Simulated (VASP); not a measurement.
These are PBEsol GGA, VASP's PBE PAW potentials (set 64) (plane waves; VASP) values and carry that method's errors.

VASP input:

File KPOINTS:
```
Automatic mesh
0
Gamma
7 7 4
0 0 0
```

POSCAR:
```
CdS
1
    1.7881180535    -3.0970940101    -0.0000000000
    1.7881180535     3.0970940101     0.0000000000
    0.0000000000     0.0000000000     6.7479468661
Cd S
2 2
Direct
  0.6666670000   0.3333330000   0.5201272244
  0.3333330000   0.6666670000   0.0201272244
  0.6666670000   0.3333330000   0.8568727756
  0.3333330000   0.6666670000   0.3568727756
```

INCAR:
```
ALGO=Normal
EDIFF=1E-6
EDIFFG=-0.02
ENCUT=500
GGA=PS
IBRION=2
ISIF=3
ISMEAR=0
LASPH=.TRUE.
LCHARG=.FALSE.
LMAXMIX=4
LREAL=.FALSE.
LWAVE=.FALSE.
NELM=100
NSW=40
PREC=Accurate
PSTRESS=300
SIGMA=0.05
SYSTEM=CdS
```

POTCAR, in this order: Cd S (PBE.64 set). Program: vasp_std.

The run wrote:

**OSZICAR**
```
       N       E                     dE             d eps       ncg     rms          rms(c)
DAV:   1     0.269650928631E+03    0.26965E+03   -0.18515E+04  1056   0.154E+03
DAV:   2     0.287418256839E+00   -0.26936E+03   -0.26340E+03  1182   0.383E+02
DAV:   3    -0.127857056148E+02   -0.13073E+02   -0.13043E+02  1302   0.872E+01
DAV:   4    -0.129099217532E+02   -0.12422E+00   -0.12416E+00  1230   0.855E+00
DAV:   5    -0.129118939573E+02   -0.19722E-02   -0.19720E-02  1326   0.102E+00    0.212E+01
DAV:   6    -0.117610249719E+02    0.11509E+01   -0.26710E+00  1406   0.230E+01    0.151E+01
DAV:   7    -0.117553835763E+02    0.56414E-02   -0.18451E+00  1224   0.891E+00    0.302E+00
DAV:   8    -0.117033493587E+02    0.52034E-01   -0.35359E-01  1264   0.705E+00    0.106E+00
DAV:   9    -0.117033890288E+02   -0.39670E-04   -0.34570E-02  1260   0.229E+00    0.201E-01
DAV:  10    -0.117033098736E+02    0.79155E-04   -0.12882E-03  1224   0.451E-01    0.643E-02
DAV:  11    -0.117033312082E+02   -0.21335E-04   -0.16472E-04  1236   0.108E-01    0.218E-02
DAV:  12    -0.117033342300E+02   -0.30217E-05   -0.10020E-05  1254   0.429E-02    0.189E-02
DAV:  13    -0.117033350511E+02   -0.82118E-06   -0.40151E-06  1008   0.254E-02
   1 F= 0.22913426E+01 E0= 0.22913426E+01  d E =0.229134E+01
```

File OUTCAR:
```
------------------------ aborting loop because EDIFF is reached ----------------------------------------
  FORCE on cell =-STRESS in cart. coord.  units (eV):
  Direction    XX          YY          ZZ          XY          YZ          ZX
  --------------------------------------------------------------------------------------
  Total       13.9170553     13.9168997     14.0005123      0.0000000      0.0000000      0.0000000
  in kB      298.3360315    298.3326970    300.1250760      0.0000000      0.0000000      0.0000000
  external PRESSURE =      -1.0687319 kB  Pullay stress =     300.0000000 kB
  volume of cell :       74.74
      direct lattice vectors                 reciprocal lattice vectors
     1.788118054 -3.097094010  0.000000000     0.279623596 -0.161441661  0.000000000
     1.788118054  3.097094010  0.000000000     0.279623596  0.161441661  0.000000000
     0.000000000  0.000000000  6.747946866     0.000000000  0.000000000  0.148193224
  FREE ENERGIE OF THE ION-ELECTRON SYSTEM (eV)
  ---------------------------------------------------
  free  energy   TOTEN  =       -11.7033350511 eV

  energy  without entropy=      -11.7033350511  energy(sigma->0) =      -11.70333505
  enthalpy is  TOTEN    =         2.2913425674 eV   P V=       13.9946776185

 reached required accuracy - stopping structural energy minimisation
```
(Selected blocks of OUTCAR.)

The compound is CdS in the wurtzite structure. It was relaxed first under an external pressure of 30 GPa. Real CdS turns to the rock-salt structure at far lower pressure, so this compressed wurtzite cell is hypothetical.
